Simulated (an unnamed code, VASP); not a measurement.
# Ba2SeO in two plane-wave programs

Aim: how closely do two programs agree when they are given the same cell, functional and k mesh? The cell is invented: As first built, before any earlier steps moved the atoms (in the runner's words): it takes the MgSe structure with some of its atoms replaced by other elements, volume scaled by an estimate. It may not be a known or stable phase. The cell is taken from a series of runs on this material, whose earlier steps may have relaxed, scaled, displaced or heated it; both programs get it as it stands.

Method: plane waves, with VASP 6.6.1 beside it; electric field gradients at PBE and single point at PBE, in the unnamed code.

## 1. The structure

It takes space group Pm (No. 6, monoclinic). Conventional cell: a = 4.740 Å, b = 4.439 Å, c = 6.539 Å, α = 90.00°, β = 90.64°, γ = 90.00°. Ba has 1 O at 2.48 Å and 4 Se at 3.26 to 3.29 Å nearest. Nearest to Ba lie 2 O at 2.57 Å and 2 Se at 3.28 to 3.38 Å. Se has 6 Ba at 3.26 to 3.38 Å nearest. O has 3 Ba at 2.48 to 2.57 Å nearest. As first built, before any earlier steps moved the atoms (in the runner's words): sites of the MgSe structure (space group 225) filled with other elements, volume scaled by an estimate. Farther neighbours and most contacts between anions are not listed.

## 2. The unnamed code: electric field gradients, PBE

The unnamed code runs on its default PAW (the set named soft_2) files.

Field gradients test the density near the nuclei, where the PAW reconstruction matters most.

input.yaml reads:

```yaml
crystal:
  lattice:
    - [4.74048322, 0.0, 0.0]
    - [0.0, 4.43896283, 0.0]
    - [-0.07353539, 0.0, 6.53830735]
  atoms:
    - { symbol: Ba, position: [0.499676236, 0.5, 0.437053102] }
    - { symbol: Ba, position: [0.12624294, 0.0, 0.994853509] }
    - { symbol: Se, position: [0.996358813, 0.0, 0.501732205] }
    - { symbol: O, position: [0.382505012, 0.5, 0.067054184] }
hamiltonian:
  xc: pbe
  pseudopotentials: { kind: paw }
kpoints:
  mp_grid: { grid: [4, 5, 3] }
scf:
  occupations: { method: gaussian, width: 0.05 }
  n_extra_bands: 5
output:
  forces: true
  stress: true
  eigenvalues: true
  efg: {}
```

Command:

```
$ dft run input.yaml --threads 2 --pin off --max-ram 4608MiB --backend cpu --events-out ev --progress --plain --runs-dir out
```

Numbers of over 12 decimals in the logs are rounded to 6 here.

Log:

```text
scf.n_extra_bands = 5 over 21 filled bands (N_el = 42.0): the run solves 26 bands
Ba: output.efg is read without spin–orbit coupling, which moves field gradients at and beside such atoms by some per cent and up to a factor of two; PAW files take it under magnetization.noncollinear and magnetization.spin_orbit
Engine: dft, aarch64-unknown-linux-gnu
Pseudopotentials: kind: paw
Pseudopotential: Ba, paw, valence charge 10, recommended cutoff 420 eV (normal), Ba.paw
Pseudopotential: Se, paw, valence charge 16, recommended cutoff 420 eV (normal), Se.paw
Pseudopotential: O, paw, valence charge 6, recommended cutoff 420 eV (normal), O.paw
Functional definition: PBE
  parameter kappa = 0.804
  parameter beta = 0.066725
  exchange = pbe_x(kappa = kappa, mu = beta*pi^2/3)
  correlation = pbe_c(beta = beta)
Crystal: 4 atoms, lattice volume = 137.584 Å³
Basis set: ecut = 420 eV, 2697 PW (Γ), exchange–correlation on 64×60×90 points (8 copies of the dense FFT grid, shifted against one another)
Bands: 26, of which v1, the nominal top of the filled ones, is band 21 counted from 1 (20 counted from 0)
Symmetry: 2 space group operations
Space group: Pm (ITA 6), of the structure as read, at distance tolerance 5.2e-5 Å
k-points: 21 of 60 (time reversal used)
Non-local potential: Ba, projectors of the file, l = 0: 3, l = 1: 2, l = 2: 2, l = 3: 2
Non-local potential: Se, projectors of the file, l = 0: 2, l = 1: 2, l = 2: 3, l = 3: 1
Non-local potential: O, projectors of the file, l = 0: 2, l = 1: 2, l = 2: 1
PAW form: soft (Blöchl's): semilocal exchange-correlation on the pseudo side does not see the compensation charge
PAW one-centre angular grid: Ba, 194 points (default); XC on 64 Gauss nodes
PAW one-centre angular grid: Se, 590 points (default); XC on 64 Gauss nodes
PAW one-centre angular grid: O, 110 points (default); XC on 64 Gauss nodes
Initial density: superposition of atomic densities (neutral atoms: chi_scale 0, normalization atom), corrected by the library's trained network
Initial wavefunctions: pseudopotential atomic-orbital guess
Functional: x = pbe(κ = 0.804, μ = 0.219515), c = pbe(β = 0.066725)
SCF iter   1: F=—  HF=-17941.793399 eV  |F-HF|=—  |Δ(HF+E_count)|=         —  Δρ=1.59e-3  dr2=4.12e-3  ethr=1.77e-3  ⟨swp⟩=7.9  Hψ=2977  notcnv=0
preconditioner: auto → Resta (q_TF=auto, 2.239 Å⁻¹)  ε∞=3.2  [insulator: Δε(μ)=2.139 eV  Ē_g=11.339 eV  σ=0.050 eV  W_gap=1.00  n_scr=28 (ndim 8)  ℏωp=16.8 eV  f_vac=0.108  D(μ)=0.00/eV (n_scr^D=0)  ε∞_Penn≈3.2]
SCF iter   2: F=—  HF=-17941.794290 eV  |F-HF|=—  |Δ(HF+E_count)|=   8.91e-4  Δρ=1.29e-3  dr2=2.00e-3  ethr=9.80e-6  ⟨swp⟩=2.1  Hψ=1163  notcnv=0
SCF iter   3: F=—  HF=-17941.794203 eV  |F-HF|=—  |Δ(HF+E_count)|=   8.76e-5  Δρ=4.77e-4  dr2=3.70e-4  ethr=4.77e-6  ⟨swp⟩=2.0  Hψ=819  notcnv=0
SCF iter   4: F=—  HF=-17941.794423 eV  |F-HF|=—  |Δ(HF+E_count)|=   2.20e-4  Δρ=1.38e-4  dr2=4.40e-5  ethr=8.81e-7  ⟨swp⟩=2.1  Hψ=697  notcnv=0
SCF iter   5: F=—  HF=-17941.794399 eV  |F-HF|=—  |Δ(HF+E_count)|=   2.37e-5  Δρ=4.75e-5  dr2=6.02e-6  ethr=1.05e-7  ⟨swp⟩=2.0  Hψ=966  notcnv=0
SCF iter   6: F=—  HF=-17941.794405 eV  |F-HF|=—  |Δ(HF+E_count)|=   6.04e-6  Δρ=1.75e-5  dr2=8.50e-7  ethr=1.43e-8  ⟨swp⟩=2.0  Hψ=966  notcnv=0
SCF iter   7: F=-17941.794407 eV  HF=-17941.794406 eV  |F-HF|=1.11e-7  |Δ(HF+E_count)|=   1.23e-6  Δρ=5.54e-6  dr2=7.76e-8  ethr=2.38e-10  ⟨swp⟩=9.0  Hψ=3300  notcnv=0
SCF 1 converged in 7 iterations: F = -17941.794407 eV  dr2 = 7.76e-8
  greatest PAW one-centre occupation: 1.000 electrons in one spin orbital (limit 2), on the Se atom at site 2 (counted from 0), in its partial waves of l = 2
SCF converged after 7 iterations
Free energy (F): -17941.794407 eV
Harris-Foulkes:  -17941.794406 eV  (|F-HF|=1.11e-7)
Internal energy: -17941.794407 eV  (E = F + TS)
E sigma→0 (E₀):  -17941.794407 eV
Fermi energy:    6.512566 eV
--- Per-component energies (eV) ---
  E_band       = -529.297836
  E_kinetic    = 631.185099
  E_local      = -4181.655277  (includes V_loc(G=0)·N_el)
  E_nonlocal   = -434.425217
  E_hartree    = 1904.459829
  E_xc         = -516.572199
  E_vxc        = -466.643193  (∫ρ·V_xc dr)
  E_paw        = -12519.991980  (= ΣΔE_a)
  E_vpaw       = 113.313187  (= ΣTr[D̂ρ^β])
  E_aug_tail   = 0.001797  (compensation charges beyond the density's cutoff)
  E_ewald      = -2824.796458
  E_smearing   = -0.000000  (= −TS)
  E_closure    = -0.000000  (closes the sum)
  Σ components = -17941.794407   (vs F -17941.794407, Δ=0.00e0)
--- Forces (eV/Å), atoms counted from 1 ---
  atom   1  Ba    -0.04662325     0.00000000    -0.22255859
  atom   2  Ba     0.16455792     0.00000000     0.06586883
  atom   3  Se     0.00541714     0.00000000    -0.00447730
  atom   4  O     -0.12355471    -0.00000000     0.16127982
  max |Σ_I F_I| component: 2.03e-4 eV/Å
--- Stress (GPa, compression-positive) ---
       -0.545621       0.000000      -0.237529
        0.000000      -0.979904       0.000000
       -0.237529       0.000000      -0.913953
  P = ⅓ Tr σ = -0.8132 GPa (-8.132 kbar)
--- PAW observables at the nuclei: V_zz in 10²¹ V/m², potentials from the cell's mean, atoms counted from 1 ---
  atom   1  Ba V_zz =    -7.709360   η = 0.4475   by run symmetry: allowed
            electrostatic potential = -9621.111255 V   contact ρ = none
  atom   2  Ba V_zz =   +15.641592   η = 0.6833   by run symmetry: allowed
            electrostatic potential = -9620.851288 V   contact ρ = none
  atom   3  Se V_zz =    -3.842040   η = 0.1726   by run symmetry: allowed
            electrostatic potential = -4710.129404 V   contact ρ = none
  atom   4  O  V_zz =    +1.987158   η = 0.7672   by run symmetry: allowed
            electrostatic potential = -623.518041 V   contact ρ = none
--- Band table (eV; the first three rows and the last of 21) ---
  k-point 0: bands = [... 17 lower, 4.7504, 4.9329, 5.1061, 5.4460, 7.5791, 8.0216, 9.9236, 9.9588, ... 1 higher]
  k-point 1: bands = [... 17 lower, 4.6880, 4.7135, 5.1325, 5.3810, 7.8648, 8.3743, 9.4764, 10.1841, ... 1 higher]
  k-point 2: bands = [... 17 lower, 4.7213, 4.7499, 4.7950, 4.9908, 8.0457, 8.7487, 9.3796, 9.9503, ... 1 higher]
  k-point 20: bands = [... 17 lower, 4.5842, 4.7740, 4.8226, 5.0329, 8.5615, 9.2071, 9.9362, 10.3766, ... 1 higher]
```

The job ended after 5.7 s (2 threads of Arm Neoverse V1, shared host; peak memory 0.43 GiB).

The run ends at a pressure of -0.81 GPa, with forces up to 0.23 eV/Å.

## 3. VASP: electric field gradients, PBE

The same cell, functional, mesh and smearing now go to VASP, with its own data sets and cutoff.

Lines of VASP's logs that name or quote its potential files are left out.

INCAR reads:

```
SYSTEM = Ba2SeO
PREC = Accurate
ENCUT = 670
EDIFF = 1E-06
NELM = 100
ISMEAR = 0
SIGMA = 0.05
LREAL = .FALSE.
ALGO = Normal
GGA = PE
NBANDS = 22
LORBIT = 11
LWAVE = .FALSE.
LCHARG = .FALSE.
KPAR = 2
ISIF = 2
LEFG = .TRUE.
LASPH = .TRUE.
```

POSCAR reads:

```
Ba2SeO
1.0
    4.7404832200      0.0000000000      0.0000000000
    0.0000000000      4.4389628300      0.0000000000
   -0.0735353900      0.0000000000      6.5383073500
Ba Se O
2 1 1
Direct
    0.4996762360      0.5000000000      0.4370531020
    0.1262429400      0.0000000000      0.9948535090
    0.9963588130      0.0000000000      0.5017322050
    0.3825050120      0.5000000000      0.0670541840
```

KPOINTS reads:

```
Automatic mesh
0
Gamma
4 5 3
0 0 0
```

Potentials, in the order of the species: Ba_sv_GW, Se_GW and O_GW (PBE family, release 64).

Command:

```
$ mpirun -np 2 vasp_std
```

Log:

```text
[banner, memory and clock lines left out]
running    2 mpi-ranks, on    1 nodes
 distrk:  each k-point on    1 cores,    2 groups
 distr:  one band on    1 cores,    1 groups

 POSCAR found type information on POSCAR BaSeO
 POSCAR found :  3 types and       4 ions
 LDA part: xc-table for (Slater+PW92), standard interpolation
 POSCAR, INCAR and KPOINTS ok, starting setup
 FFT: planning ... GRIDC
 FFT: planning ... GRID_SOFT
 FFT: planning ... GRID
 WAVECAR not read
 entering main loop
       N       E                     dE             d eps       ncg     rms          rms(c)
DAV:   1     0.421565421032E+03    0.42157E+03   -0.12813E+04   924   0.158E+03
DAV:   2     0.444041033456E+02   -0.37716E+03   -0.36724E+03  1426   0.518E+02
DAV:   3    -0.240357839389E+02   -0.68440E+02   -0.65240E+02  1680   0.222E+02
DAV:   4    -0.285717982163E+02   -0.45360E+01   -0.45025E+01  1512   0.746E+01
DAV:   5    -0.286796772073E+02   -0.10788E+00   -0.10769E+00  1480   0.130E+01    0.114E+01
DAV:   6    -0.238314366981E+02    0.48482E+01   -0.23777E+01  1344   0.422E+01    0.603E+00
DAV:   7    -0.237258175519E+02    0.10562E+00   -0.33907E+00  1512   0.153E+01    0.322E+00
DAV:   8    -0.236566665328E+02    0.69151E-01   -0.39502E-01  1344   0.559E+00    0.900E-01
DAV:   9    -0.236697414223E+02   -0.13075E-01   -0.58486E-02  1680   0.202E+00    0.390E-01
DAV:  10    -0.236751684575E+02   -0.54270E-02   -0.97174E-03  1368   0.108E+00    0.170E-01
DAV:  11    -0.236761047178E+02   -0.93626E-03   -0.33336E-03  1344   0.565E-01    0.891E-02
DAV:  12    -0.236762290435E+02   -0.12433E-03   -0.46027E-04  1224   0.210E-01    0.184E-02
DAV:  13    -0.236762871910E+02   -0.58147E-04   -0.14814E-04  1488   0.115E-01    0.141E-02
DAV:  14    -0.236762885252E+02   -0.13343E-05   -0.28675E-05  1456   0.506E-02    0.472E-03
DAV:  15    -0.236762890575E+02   -0.53225E-06   -0.53309E-06  1080   0.225E-02
ion   1
     0.0000000     0.0000000     0.0000000    -0.5630201    -0.0343227    -0.1281127
     0.0000600     0.0000000     0.0000000    -0.5630201    -0.0343227    -0.1281127
     0.0000826     0.0000000     0.0000000    -0.5630201    -0.0343227    -0.1281127
     0.0001137     0.0000000     0.0000000    -0.5630200    -0.0343227    -0.1281127
     0.0001566     0.0000000     0.0000000    -0.5630200    -0.0343227    -0.1281127

     0.0000000     0.0000000     0.0000000   -24.2356142    47.0548468    30.8202695
     0.0000600     0.0000000     0.0000000   -24.2248762    47.0442208    30.8119077
     0.0000826     0.0000000     0.0000000   -24.2191651    47.0388793    30.8076215
     0.0001137     0.0000000     0.0000000   -24.2100782    47.0305674    30.8008991
     0.0001566     0.0000000     0.0000000   -24.1956775    47.0176950    30.7904017

ion   2
     0.0000000     0.0000000     0.0000000     0.4736117    -0.0041817     0.2006384
     0.0000600     0.0000000     0.0000000     0.4736117    -0.0041817     0.2006384
     0.0000826     0.0000000     0.0000000     0.4736117    -0.0041817     0.2006384
     0.0001137     0.0000000     0.0000000     0.4736117    -0.0041817     0.2006384
     0.0001566     0.0000000     0.0000000     0.4736117    -0.0041817     0.2006384

     0.0000000     0.0000000     0.0000000    14.1716459    34.0202006  -122.3385779
     0.0000600     0.0000000     0.0000000    14.1662470    34.0125517  -122.3080595
     0.0000826     0.0000000     0.0000000    14.1634188    34.0087211  -122.2925603
     0.0001137     0.0000000     0.0000000    14.1589450    34.0027695  -122.2683413
     0.0001566     0.0000000     0.0000000    14.1518968    33.9935674  -122.2306685

ion   3
     0.0000000     0.0000000     0.0000000    -0.3612538    -0.0333832    -0.4780315
     0.0000499     0.0000000     0.0000000    -0.3612538    -0.0333832    -0.4780315
     0.0000687     0.0000000     0.0000000    -0.3612538    -0.0333832    -0.4780315
     0.0000946     0.0000000     0.0000000    -0.3612538    -0.0333832    -0.4780314
     0.0001302     0.0000000     0.0000000    -0.3612538    -0.0333832    -0.4780314

     0.0000000     0.0000000     0.0000000   -16.4266809    -2.6466041   -25.2531124
     0.0000499     0.0000000     0.0000000   -16.4259831    -2.6464976   -25.2520573
     0.0000687     0.0000000     0.0000000   -16.4255922    -2.6464386   -25.2514683
     0.0000946     0.0000000     0.0000000   -16.4249587    -2.6463434   -25.2505152
     0.0001302     0.0000000     0.0000000   -16.4239373    -2.6461907   -25.2489806

ion   4
     0.0000000     0.0000000     0.0000000     2.5566197     5.9573100    -2.8428868
     0.0000293     0.0000000     0.0000000     2.5566197     5.9573099    -2.8428868
     0.0000403     0.0000000     0.0000000     2.5566197     5.9573099    -2.8428868
     0.0000555     0.0000000     0.0000000     2.5566197     5.9573098    -2.8428867
     0.0000765     0.0000000     0.0000000     2.5566196     5.9573097    -2.8428867

     0.0000000     0.0000000     0.0000000     7.2212092    16.0544734    -7.0181347
     0.0000293     0.0000000     0.0000000     7.2212075    16.0544696    -7.0181331
     0.0000403     0.0000000     0.0000000     7.2212063    16.0544671    -7.0181320
     0.0000555     0.0000000     0.0000000     7.2212043    16.0544627    -7.0181302
     0.0000765     0.0000000     0.0000000     7.2212009    16.0544554    -7.0181272

   1 F= -.23676289E+02 E0= -.23676289E+02  d E =-.239130E-13
```

From OUTCAR (step 3):

```text
ion  position               nearest neighbor table
   1  0.500  0.500  0.437-
   2  0.126  0.000  0.995-
   3  0.996  0.000  0.502-
   4  0.383  0.500  0.067-

  LATTYP: Found a simple monoclinic cell.
 ALAT       =     4.7404832200
 B/A-ratio  =     0.9363945876
 C/A-ratio  =     1.3793363576
 COS(beta)  =    -0.0112461430

 Subroutine GETGRP returns: Found  2 space group operations
 (whereof  2 operations were pure point group operations)

The static configuration has the point symmetry C_1h.

 Found     21 irreducible k-points:

   k-points           NKPTS =     21   k-points in BZ     NKDIM =     21   number of bands    NBANDS=     22

   dimension x,y,z NGX =    40 NGY =   40 NGZ =   56
   dimension x,y,z NGXF=    80 NGYF=   80 NGZF=  112

   ENCUT  =  670.0 eV  49.24 Ry    7.02 a.u.  10.00  9.37 13.80*2*pi/ulx,y,z

   NELECT =      32.0000    total number of electrons

 k-points in reciprocal lattice and weights: Automatic mesh
   0.00000000  0.00000000  0.00000000       0.017
   0.25000000  0.00000000  0.00000000       0.033
   0.50000000  0.00000000  0.00000000       0.017
   0.00000000  0.20000000  0.00000000       0.033
   0.25000000  0.20000000  0.00000000       0.067
   0.50000000  0.20000000  0.00000000       0.033
   0.00000000  0.40000000  0.00000000       0.033
   0.25000000  0.40000000  0.00000000       0.067
   0.50000000  0.40000000  0.00000000       0.033
[...]
0.50000000  0.40000000  0.33333333       0.067
  -0.25000000  0.40000000  0.33333333       0.067

 average (electrostatic) potential at core
       1 -82.7740       2 -82.9900       3 -54.0429       4 -70.5816

 E-fermi :   2.4093

 k-point     1 :       0.0000    0.0000    0.0000
  band No.  band energies     occupation
    ...
     12       1.3922      2.00000
     13       1.4702      2.00000
     14       1.6516      2.00000
     15       1.8262      2.00000
     16       2.1659      2.00000
     17       4.2977      0.00000
     18       4.7403      0.00000
     19       6.6436      0.00000
     20       6.6785      0.00000
     21       6.9049      0.00000
    ...

 k-point     2 :       0.2500    0.0000    0.0000
  band No.  band energies     occupation
    ...
     12       1.0715      2.00000
     13       1.3234      2.00000
     14       1.4754      2.00000
     15       1.6707      2.00000
     16       1.7406      2.00000
     17       5.1688      0.00000
     18       5.5499      0.00000
     19       6.0930      0.00000
     20       6.7448      0.00000
     21       7.2863      0.00000
    ...

 k-point     3 :       0.5000    0.0000    0.0000
  band No.  band energies     occupation
    ...
     12       0.9762      2.00000
     13       1.2676      2.00000
     14       1.3807      2.00000
     15       1.3969      2.00000
     16       1.6836      2.00000
     17       5.4510      0.00000
     18       6.8268      0.00000
     19       6.8622      0.00000
     20       7.1004      0.00000
     21       7.2154      0.00000
    ...

  Total       -0.5087394     -0.8789083     -0.8220104      0.0000000      0.0000000     -0.2009083
  in kB       -5.9242923    -10.2349256     -9.5723471      0.0000000      0.0000000     -2.3395859
  external PRESSURE =      -8.5771884 kB  Pullay stress =       0.0000000 kB

  energy-cutoff  :      670.00
  volume of cell :      137.58
      direct lattice vectors                 reciprocal lattice vectors
     4.740483220  0.000000000  0.000000000     0.210948959  0.000000000  0.002372512
     0.000000000  4.438962830  0.000000000     0.000000000  0.225277849  0.000000000
    -0.073535390  0.000000000  6.538307350     0.000000000  0.000000000  0.152944783

 POSITION                                       TOTAL-FORCE (eV/Angst)
 -----------------------------------------------------------------------------------
      2.33657      2.21948      2.85759        -0.046388      0.000000     -0.221513
      0.52530      0.00000      6.50466         0.164102      0.000000      0.066117
      4.68633      0.00000      3.28048         0.005562      0.000000     -0.004655
      1.80833      2.21948      0.43842        -0.123276      0.000000      0.160051
 -----------------------------------------------------------------------------------
    total drift:                               -0.000112      0.000000     -0.000005

  FREE ENERGIE OF THE ION-ELECTRON SYSTEM (eV)
  ---------------------------------------------------
  free  energy   TOTEN  =       -23.6762890575 eV

  energy  without entropy=      -23.6762890575  energy(sigma->0) =      -23.67628906

 Electric field gradients after diagonalization (V/A^2)
 (convention: |V_zz| > |V_xx| > |V_yy|)
----------------------------------------------------------------------
 ion       V_xx      V_yy      V_zz     asymmetry (V_yy - V_xx)/ V_zz
----------------------------------------------------------------------
   1      55.605    18.774   -74.379       0.495
   2    -125.377   -25.721   151.098       0.660
   3      22.300    15.589   -37.889       0.177
   4     -18.078    -2.566    20.644       0.751
----------------------------------------------------------------------

 total charge
# of ion       s       p       d       f       tot
--------------------------------------------------
    1        1.791   4.532   0.141   0.019   6.482
    2        1.788   4.529   0.134   0.019   6.470
    3        1.421   2.410   0.004   0.000   3.835
    4        1.542   3.310   0.000   0.000   4.852
--------------------------------------------------
tot          6.542  14.781   0.279   0.037  21.639

[... 3 further parts left out ...]
```

The gap is read on the k-mesh alone, so it is an upper bound where the band edges lie off the mesh. The atoms bear forces, and field gradients depend strongly on their positions.

(Continued in part 2 of 2.)

[Lines on the potential files, build, host, timing and source positions are cut from VASP's logs without a mark.]

[Logs are printed without paths, hosts, clocks, repeated set-up lines and the standing remarks that a program may print on its own settings, such as how far it seeks lower states.]

[Hosts, paths, dates, database ids (printed as entryN), source tags and the programs' standing remarks are cut or masked in the printed files.]
